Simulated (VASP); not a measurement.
Input:

```
CdHg3Se4
1.0
    0.00133     6.12954     6.12208
    6.12954     0.00133     6.12208
    3.06543     3.06543     0.00000
Hg Se Cd
3 4 1
Direct
  0.99986   0.99986   0.00027
  0.99976   0.50024   0.00000
  0.50024   0.99976   0.00000
  0.12493   0.12493   0.25015
  0.12680   0.62449   0.24871
  0.62449   0.12680   0.24871
  0.62362   0.62362   0.25276
  0.50030   0.50030   0.99940
```

Method: PBEsol GGA, VASP's PBE PAW potentials (set 64) (plane waves; VASP 6.6.1). Settings: 400 eV cut-off, 5×5×10 Γ-centred mesh, tetrahedra with Blöchl corrections, potentials Hg Se Cd.

The cores are frozen, which limits the accuracy of field gradients.

Problem. Give the principal components of the electric field gradient (V/Å²) and the asymmetry η at each nucleus. Order the axes as |Vzz| ≥ |Vxx| ≥ |Vyy|, so that η = (Vyy − Vxx)/Vzz.

Solution. 
| atom | Vxx | Vyy | Vzz | η |
|---|---|---|---|---|
| Hg1 | 5.1 | 1.6 | -6.7 | 0.53 |
| Hg2 | 2.7 | 2.5 | -5.2 | 0.04 |
| Hg3 | 2.7 | 2.5 | -5.2 | 0.04 |
| Se4 | -1.6 | -0.5 | 2.0 | 0.55 |
| Se5 | 26.5 | 22.9 | -49.4 | 0.07 |
| Se6 | 26.5 | 22.9 | -49.4 | 0.07 |
| Se7 | -46.6 | -0.4 | 47.0 | 0.98 |
| Cd8 | 2.3 | 0.7 | -3.0 | 0.52 |

The structure was generated: CdHg3Se4 was put into an ordered model structure (Amm2), which need not be its known phase. It was relaxed first.
